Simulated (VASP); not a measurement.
Computed with HSE06 screened hybrid, VASP's PBE PAW potentials (set 64) (plane waves; VASP).

VASP ran on this input.

File POSCAR:
```
MgO
3.0030060
  0.0000000000   0.7071068899   0.7071068899
  0.7071068899   0.0000000000   0.7071068899
  0.7071068899   0.7071068899   0.0000000000
Mg O
1 1
Cartesian
  0.0000000000   0.0000000000   0.0000000000
  0.7071068899   0.7071068899   0.7071068899
```

KPOINTS_OPT:
```
named points and PBE's band edges
7
Reciprocal
  0.000000   0.000000   0.000000 1 ! GAMMA
  0.500000   0.000000   0.500000 1 ! X
  0.500000   0.500000   0.500000 1 ! L
  0.500000   0.250000   0.750000 1 ! W
  0.375000   0.375000   0.750000 1 ! K
  0.625000   0.250000   0.625000 1 ! U
  0.035710   0.000000   0.035710 1 ! near an edge
```

File KPOINTS:
```
Automatic
0
gamma
  8 8 8
```

INCAR:
```
! general
SYSTEM   = MgO
PREC     = Accurate
ENCUT    = 520   ! plane-wave cut-off (eV)
LREAL    = F
LASPH    = T   ! aspherical one-centre terms
ISYM     = 3

! electronic loop
EDIFF    = 1E-6   ! SCF stop (eV)
NELM     = 60   ! most electronic steps
ALGO     = Normal

! smearing
ISMEAR   = 0   ! Gaussian
SIGMA    = 0.05   ! width (eV)

! functional
GGA      = PE   ! PBE
LHFCALC  = T
AEXX     = 0.25
HFSCREEN = 0.2   ! 1/Angstrom
PRECFOCK = Fast

! ions
ISIF     = 2   ! forces and stress, cell fixed

! output
LWAVE    = F
LCHARG   = F
```

POTCAR, in this order: Mg O (PBE.64 set). Program: vasp_std. Read from the step before: WAVECAR.

The run wrote:

### OUTCAR
```
 ion  position               nearest neighbor table
   1  0.000  0.000  0.000-   2 2.12   2 2.12   2 2.12   2 2.12   2 2.12   2 2.12
   2  0.500  0.500  0.500-   1 2.12   1 2.12   1 2.12   1 2.12   1 2.12   1 2.12
  LATTYP: Found a face centered cubic cell.
 ALAT       =     4.2468924662
 Subroutine PRICEL returns:
 Original cell was already a primitive cell.
 Subroutine GETGRP returns: Found 48 space group operations
The static configuration has the point symmetry O_h .
The dynamic configuration has the point symmetry O_h .
 Subroutine INISYM returns: Found 48 space group operations
 Subroutine IBZKPT returns following result:
 Found     29 irreducible k-points:

 Following reciprocal coordinates:
            Coordinates               Weight
  0.000000  0.000000  0.000000      1.000000
  0.125000  0.000000  0.000000      8.000000
  0.250000  0.000000  0.000000      8.000000
  0.375000  0.000000  0.000000      8.000000
  0.500000  0.000000  0.000000      4.000000
  0.125000  0.125000  0.000000      6.000000
  0.250000  0.125000  0.000000     24.000000
  0.375000  0.125000  0.000000     24.000000
  0.500000  0.125000  0.000000     24.000000
 -0.375000  0.125000  0.000000     24.000000
 -0.250000  0.125000  0.000000     24.000000
 -0.125000  0.125000  0.000000     12.000000
  0.250000  0.250000  0.000000      6.000000
  0.375000  0.250000  0.000000     24.000000
  0.500000  0.250000  0.000000     24.000000
 -0.375000  0.250000  0.000000     24.000000
 -0.250000  0.250000  0.000000     12.000000
  0.375000  0.375000  0.000000      6.000000
  0.500000  0.375000  0.000000     24.000000
 -0.375000  0.375000  0.000000     12.000000
  0.500000  0.500000  0.000000      3.000000
  0.375000  0.250000  0.125000     24.000000
  0.500000  0.250000  0.125000     48.000000
 -0.375000  0.250000  0.125000     24.000000
...
```

OSZICAR:
```
       N       E                     dE             d eps       ncg     rms          rms(c)
DAV:   1    -0.142205449162E+02   -0.14221E+02   -0.34394E-01   464   0.507E+00    0.291E-01
DAV:   2    -0.142218899747E+02   -0.13451E-02   -0.28639E-03   568   0.566E-01    0.205E-01
DAV:   3    -0.142214083682E+02    0.48161E-03   -0.53719E-04   536   0.168E-01    0.132E-01
DAV:   4    -0.142212579538E+02    0.15041E-03   -0.63135E-05   496   0.953E-02    0.797E-02
DAV:   5    -0.142212038465E+02    0.54107E-04   -0.20916E-05   520   0.694E-02    0.451E-02
DAV:   6    -0.142211864154E+02    0.17431E-04   -0.70511E-06   504   0.396E-02    0.258E-02
DAV:   7    -0.142211804707E+02    0.59448E-05   -0.25718E-06   504   0.220E-02    0.152E-02
DAV:   8    -0.142211786262E+02    0.18444E-05   -0.97300E-07   256   0.130E-02    0.912E-03
DAV:   9    -0.142211780556E+02    0.57059E-06   -0.37041E-07   256   0.894E-03
   1 F= -.14221178E+02 E0= -.14221178E+02  d E =-.204802E-17
       N       E                     dE             ncg
```

File OUTCAR:
```
------------------------ aborting loop because EDIFF is reached ----------------------------------------
  FORCE on cell =-STRESS in cart. coord.  units (eV):
  Direction    XX          YY          ZZ          XY          YZ          ZX
  --------------------------------------------------------------------------------------
  Total       -0.6474919     -0.6474919     -0.6474919      0.0000000      0.0000000     -0.0000000
  in kB      -54.1740269    -54.1740269    -54.1740269      0.0000000      0.0000000     -0.0000000
  external PRESSURE =     -54.1740269 kB  Pullay stress =       0.0000000 kB
  volume of cell :       19.15
      direct lattice vectors                 reciprocal lattice vectors
     0.000000000  2.123446233  2.123446233    -0.235466287  0.235466287  0.235466287
     2.123446233  0.000000000  2.123446233     0.235466287 -0.235466287  0.235466287
     2.123446233  2.123446233  0.000000000     0.235466287  0.235466287 -0.235466287
  FREE ENERGIE OF THE ION-ELECTRON SYSTEM (eV)
  ---------------------------------------------------
  free  energy   TOTEN  =       -14.2211780556 eV

  energy  without entropy=      -14.2211780556  energy(sigma->0) =      -14.22117806

  exchange ACFDT corr.  =         0.00000000  see jH, gK, PRB 81, 115126
```
(Selected blocks of OUTCAR.)

OUTCAR:
```
 val. band max:        1.7547536284   @ k =   0.0000   0.0000   0.0000

 cond. band min:       7.9551270974   @ k =   0.0000   0.0000   0.0000


 Fermi energy:         2.0376876711

 k-point     1 :       0.0000    0.0000    0.0000
  band No.  band energies     occupation
      1     -16.9448      2.00000
      2       1.7547      2.00000
      3       1.7547      2.00000
      4       1.7548      2.00000
      5       7.9551      0.00000
      6      19.3739      0.00000
      7      19.3739      0.00000
      8      19.3739      0.00000

 k-point     2 :       0.1250    0.0000    0.0000
  band No.  band energies     occupation
      1     -16.7805      2.00000
      2       0.7893      2.00000
      3       1.6469      2.00000
      4       1.6469      2.00000
      5       8.8883      0.00000
      6      17.6774      0.00000
      7      19.7397      0.00000
      8      19.7397      0.00000

 k-point     3 :       0.2500    0.0000    0.0000
  band No.  band energies     occupation
      1     -16.3548      2.00000
      2      -1.0008      2.00000
      3       1.3981      2.00000
      4       1.3981      2.00000
      5      10.4247      0.00000
      6      16.1544      0.00000
      7      20.2207      0.00000
      8      20.2207      0.00000

 k-point     4 :       0.3750    0.0000    0.0000
  band No.  band energies     occupation
      1     -15.8787      2.00000
      2      -2.4867      2.00000
      3       1.1635      2.00000
      4       1.1635      2.00000
      5      11.1780      0.00000
      6      16.0507      0.00000
      7      20.0076      0.00000
      8      20.0076      0.00000

 k-point     5 :       0.5000    0.0000    0.0000
  band No.  band energies     occupation
      1     -15.6623      2.00000
      2      -3.0635      2.00000
      3       1.0700      2.00000
      4       1.0700      2.00000
      5      11.2736      0.00000
      6      16.3392      0.00000
      7      19.8250      0.00000
...
```

The compound is MgO in the rock salt structure. The cell was relaxed with PBE, not with HSE06, and is held fixed here, so a pressure remains.
